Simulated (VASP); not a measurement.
VASP runs on TaC (space group Fm-3m) share one base input (PBE GGA, plane waves, VASP's PBE PAW potentials (set 64)) and change the settings named in each case.

File KPOINTS:
```
K-points
0
G
 9 9 9
0 0 0
```

File POSCAR:
```
TaC
1.0
  0.0000000000   2.2339000000   2.2339000000
  2.2339000000   0.0000000000   2.2339000000
  2.2339000000   2.2339000000   0.0000000000
Ta C
1 1
Cart
  0.0000000000   0.0000000000   0.0000000000
  2.2339000000   2.2339000000   2.2339000000
```

**INCAR**
```
# general
SYSTEM  = TaC
PREC    = Accurate
ENCUT   = 400
LREAL   = .False.
LASPH   = .True.

# electronic loop
EDIFF   = 1E-6
NELM    = 100
ALGO    = Normal
LMAXMIX = 6

# smearing
ISMEAR  = 0
SIGMA   = 0.05

# functional
GGA     = PE

# ions
ISIF    = 2

# output
LWAVE   = .False.
LCHARG  = .False.
```

POTCAR, in this order: Ta_pv C (PBE.64 set). Program: vasp_std.

Q: The input is changed, and against the base run the energy per atom (σ→0) rises by 0.722 eV/atom; the pressure goes up by 10.16 GPa. Which change was made?
A) GGA_COMPAT = .FALSE., LNONCOLLINEAR = .TRUE., LSORBIT = .TRUE., MAGMOM = 0.0 0.0 0.0 0.0 0.0 0.0, program vasp_ncl
B) KPOINTS 2×2×2 Γ-centred mesh
C) GGA = PS

A: B, KPOINTS 2×2×2 Γ-centred mesh

At this cut-off the stress carries a Pulay error, which pulls relaxed volumes low.

The structure comes from a computed database's TaC entry (Fm-3m); how it stands against other phases isn't given here. The cell was not relaxed at this level. The electron count is odd and the run is not spin-polarised, which forces a metal.
